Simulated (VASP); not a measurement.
# SnAu (P1) in VASP: notebook, part 2 of 2

VASP 6.6.1. Earlier steps stand in the parts before.

## (3) Single point, PBE

Input file INCAR:

```
PREC = Accurate
ENCUT = 520
EDIFF = 1E-6
ISMEAR = 0
SIGMA = 0.1
LREAL = False
LASPH = True
NELM = 100
ALGO = Normal
ISIF = 2
LWAVE = False
LCHARG = False
GGA = PE
NBANDS = 33
```

Input file KPOINTS:

```
regular mesh
0
Gamma
  4 4 3
```

Input file POSCAR:

```
SnAu
1.0
    4.4482880000      0.1080060000     -0.0065130000
   -2.1306080000      3.7440510000     -0.1227620000
   -0.0083200000     -0.1859060000      5.5824430000
Au Sn
2 2
Direct
    0.0912062496      0.0492595852      0.9716104995
    0.9881607310      0.9877059494      0.4981159053
    0.3391905653      0.6583994607      0.3071109876
    0.6585708518      0.3266698766      0.7101399727
```

Potentials or basis: VASP PAW PBE potentials, release 64 (Au, Sn_d).

On the command line:

```bash
$ cat potpaw_PBE.64/Au/POTCAR potpaw_PBE.64/Sn_d/POTCAR > POTCAR
$ mpirun -np 1 vasp_std > vasp.out
```

OUTCAR:

```text
PREC = Accurate
   ENCUT = 520
   EDIFF = 1E-6
   ISMEAR = 0
   LREAL = False
   LASPH = True
   NELM = 100
   ISIF = 2
   GGA = PE

 ion  position               nearest neighbor table
   1  0.091  0.049  0.972-   2 2.66   4 2.70   3 2.88   2 2.99   4 3.05   4 3.10   3 3.11   3 3.55

   2  0.988  0.988  0.498-   1 2.66   3 2.72   3 2.74   4 2.74   3 2.83   4 2.84   4 2.85   1 2.99

   3  0.339  0.658  0.307-   2 2.72   2 2.74   2 2.83   1 2.88   1 3.11   4 3.28   4 3.38   4 3.55
                             1 3.55
   4  0.659  0.327  0.710-   1 2.70   2 2.74   2 2.84   2 2.85   1 3.05   1 3.10   3 3.28   3 3.38
                             3 3.55

  LATTYP: Found a triclinic cell.
 ALAT       =     5.5855438510
 B/A-ratio  =     1.3197477475
 C/A-ratio  =     1.6345705925
 COS(alpha) =     0.0016028922
 COS(beta)  =     0.5564690844
 COS(gamma) =     0.7931088603

  Lattice vectors:

 A1 = (   0.0083200000,   0.1859060000,  -5.5824430000)
 A2 = (   2.3260000000,   4.0379630000,  -5.7117180000)
 A3 = (  -0.1787520000,  -7.4102020000,  -5.3304060000)

Analysis of symmetry for initial positions (statically):
[... 173 lines left out ...]
  ext. energy  EPLUGINS =         0.00000000
  ---------------------------------------------------
  free energy    TOTEN  =       -14.37465695 eV

  energy without entropy =      -14.36807735  energy(sigma->0) =      -14.37136715

 E-fermi :   7.7970     XC(G=0): -10.7803

 val. band max:        7.7908014742   @ k =  -0.0000  -0.2500   0.3333
 cond. band min:       7.8732028668   @ k =   0.0000   0.2500   0.3333
 fundamental gap:      0.0824013926
 Fermi energy:         7.7970292165

 k-point     1 :       0.0000    0.0000    0.0000
  band No.  band energies     occupation
      1     -13.7273      2.00000
      2     -13.7126      2.00000
      3     -13.6925      2.00000
      4     -13.6826      2.00000
      5     -13.6735      2.00000
      6     -13.6490      2.00000
[... 853 lines left out ...]
     32      14.9544      0.00000
     33      15.8549      0.00000

 [... further k-points ...]
[... 5 lines left out ...]
  --------------------------------------------------------------------------------------
  -------------------------------------------------------------------------------------
  Total        3.6686502      2.2571959      2.8609197      0.5141661      1.0340356     -0.4047506
  in kB       62.4278902     38.4097607     48.6830777      8.7493494     17.5957519     -6.8874722
  external PRESSURE =      49.8402429 kB  Pullay stress =       0.0000000 kB

 VOLUME and BASIS-vectors are now :
 -----------------------------------------------------------------------------
  energy-cutoff  :      520.00
  volume of cell :       94.15
      direct lattice vectors                 reciprocal lattice vectors
     4.448288000  0.108006000 -0.006513000     0.221744751  0.126335939  0.004537713
    -2.130608000  3.744051000 -0.122762000    -0.006390884  0.263741223  0.008773561
    -0.008320000 -0.185906000  5.582443000     0.000118168  0.005947258  0.179331274

 POSITION                                       TOTAL-FORCE (eV/Angst)
 -----------------------------------------------------------------------------------
      0.29267      0.01365      5.41732        -0.287692     -0.300425      1.528835
      2.28707      3.71215      2.65302        -0.106871     -0.112687     -1.067069
      0.10347      2.44462      1.63139        -0.052211     -0.234380     -1.469677
      2.22760      1.16218      3.91992         0.446774      0.647492      1.007911
 -----------------------------------------------------------------------------------
    total drift:                                0.000135     -0.000004      0.000196

  FREE ENERGIE OF THE ION-ELECTRON SYSTEM (eV)
  ---------------------------------------------------
  free  energy   TOTEN  =       -14.3746569450 eV

  energy  without entropy=      -14.3680773537  energy(sigma->0) =      -14.37136715
```

stdout:

```text
POSCAR found type information on POSCAR AuSn
 POSCAR found :  2 types and       4 ions
 scaLAPACK will be used
 LDA part: xc-table for (Slater+PW92), standard interpolation
 POSCAR, INCAR and KPOINTS ok, starting setup
 FFT: planning ... GRIDC
 FFT: planning ... GRID_SOFT
 FFT: planning ... GRID
 WAVECAR not read
 entering main loop
```

Wall time 2.1 min (1 thread of AMD EPYC, shared host); peak memory 0.21 GiB.

What came out:

```
Free energy            : -14.3747 eV
Pressure               : 5.0 GPa
Largest force          : 1.584 eV/Å
Band gap on the k mesh : none (metal or under the smearing width)
```

Forces on the atoms (eV/Å):
```
Au  -0.288 -0.300  1.529
Au  -0.107 -0.113 -1.067
Sn  -0.052 -0.234 -1.470
Sn   0.447  0.647  1.008
```

Stress tensor (GPa, compression positive):
```
 6.24  0.87 -0.69
 0.87  3.84  1.76
-0.69  1.76  4.87
```

Caveat: the k mesh is coarse (spacing up to 0.41 Å⁻¹), so the values aren't converged; forces of over 1 eV/Å show positions far from the minimum, so gaps and moduli don't describe the material at rest. The run has no spin-orbit coupling, so splittings on Au are missing.

## (4) Single point, PBE

Input file INCAR:

```
ALGO = Normal
EDIFF = 1E-6
ENCUT = 520
GGA = PE
ISIF = 2
ISMEAR = 0
LASPH = True
LCHARG = False
LREAL = False
LWAVE = False
NBANDS = 33
NELM = 100
PREC = Accurate
SIGMA = 0.1
```

Input file KPOINTS:

```
k-points
0
Gamma
  4 4 3
```

Input file POSCAR:

```
SnAu
1.0
    4.4482880000      0.1080060000     -0.0065130000
   -2.1306080000      3.7440510000     -0.1227620000
   -0.0083200000     -0.1859060000      5.5824430000
Au Sn
2 2
Direct
    0.0905601684      0.0498052951      0.9739363243
    0.9884290326      0.9862899871      0.4967148916
    0.3368721257      0.6577689078      0.3045116761
    0.6615158363      0.3287440643      0.7112047058
```

On the command line:

```bash
$ cat potpaw_PBE.64/Au/POTCAR potpaw_PBE.64/Sn_d/POTCAR > POTCAR
$ mpirun -np 1 vasp_std > vasp.out
```

It took 2.1 min on 1 thread of AMD EPYC, shared host; peak memory 0.21 GiB.

The run converged. Its results:

```
Free energy            : -14.4360 eV
Pressure               : 4.6 GPa
Largest force          : 1.397 eV/Å
Band gap on the k mesh : none (metal or under the smearing width)
```

Forces in eV/Å, atoms in the order of the input:
```
Au  -0.268 -0.298  1.296
Au  -0.150 -0.070 -0.895
Sn   0.040 -0.192 -1.383
Sn   0.379  0.559  0.982
```

Stress tensor (GPa, compression positive):
```
 5.76  0.57 -0.85
 0.57  3.73  1.77
-0.85  1.77  4.29
```

Levels at points of the mesh, in eV from the Fermi level:
```
           k point  band 22  band 23  band 24  band 25  band 26  band 27  band 28  band 29
(0.00, 0.00, 0.00)    -3.53    -1.11     0.96     1.35     2.18     2.50     2.95     3.25
(0.50, 0.00, 0.00)    -3.50    -1.84    -1.71    -1.49    -0.72     0.77     3.73     4.44
(0.00, 0.50, 0.00)    -3.46    -1.98    -1.87    -1.24    -0.66     1.11     3.06     4.51
(0.50, 0.50, 0.00)    -3.42    -2.03    -1.57    -1.20    -0.90     0.87     3.14     3.85
```

Caveat: the k mesh is coarse (spacing up to 0.41 Å⁻¹), so the values aren't converged; forces of over 1 eV/Å show positions far from the minimum, so gaps and moduli don't describe the material at rest.

## (5) Molecular dynamics, PBE

Input file INCAR:

```
PREC = Accurate ; ENCUT = 520
EDIFF = 1E-5 ; ISMEAR = 0
SIGMA = 0.1 ; LREAL = F
LASPH = T ; NELM = 100
ALGO = Normal ; ISIF = 2
LWAVE = F ; LCHARG = F
GGA = PE ; NBANDS = 33
IBRION = 0 ; NSW = 20
POTIM = 1.0 ; TEBEG = 100.0
TEEND = 100.0 ; ISYM = 0
NELMIN = 4 ; RANDOM_SEED = 765919 0 0
MDALGO = 1 ; ANDERSEN_PROB = 0.0
```

Input file KPOINTS:

```
regular mesh
0
Gamma
  4 4 3
```

Input file POSCAR:

```
SnAu
1.0
    4.4482880000      0.1080060000     -0.0065130000
   -2.1306080000      3.7440510000     -0.1227620000
   -0.0083200000     -0.1859060000      5.5824430000
Au Sn
2 2
Direct
    0.0920550000      0.0475470000      0.9681580000
    0.9872550000      0.9907120000      0.4999850000
    0.3439450000      0.6589970000      0.3101170000
    0.6539110000      0.3239260000      0.7097610000
```

On the command line:

```bash
$ cat potpaw_PBE.64/Au/POTCAR potpaw_PBE.64/Sn_d/POTCAR > POTCAR
$ mpirun -np 1 vasp_std > vasp.out
```

Wall time 12 min (1 thread of AMD EPYC, shared host); peak memory 0.29 GiB.

Step by step:
```
step  potential energy change (eV)  largest force (eV/Å)  pressure (GPa)  volume (Å³)  temperature (K)
   1                        0.0000                1.9423            5.56        94.15              101
   2                       -0.0016                1.9390            5.55        94.15              106
   3                       -0.0038                1.9310            5.54        94.15              111
   4                       -0.0066                1.9218            5.52        94.15              118
   5                       -0.0100                1.9122            5.49        94.15              127
   6                       -0.0140                1.9004            5.47        94.15              137
   7                       -0.0186                1.8858            5.43        94.15              149
   8                       -0.0237                1.8699            5.40        94.15              163
   9                       -0.0295                1.8526            5.36        94.15              177
  10                       -0.0358                1.8337            5.32        94.15              194
  11                       -0.0426                1.8131            5.27        94.15              211
  12                       -0.0499                1.7908            5.22        94.15              230
  13                       -0.0577                1.7670            5.17        94.15              250
  14                       -0.0661                1.7419            5.12        94.15              272
  15                       -0.0748                1.7153            5.06        94.15              294
  16                       -0.0840                1.6873            5.00        94.15              318
  17                       -0.0936                1.6580            4.94        94.15              343
  18                       -0.1036                1.6275            4.87        94.15              369
  19                       -0.1139                1.5958            4.80        94.15              395
  20                       -0.1246                1.5629            4.73        94.15              423
```

Caveat: the k mesh is coarse (spacing up to 0.41 Å⁻¹), so the values aren't converged. The run has no spin-orbit coupling, so splittings on Au are missing.
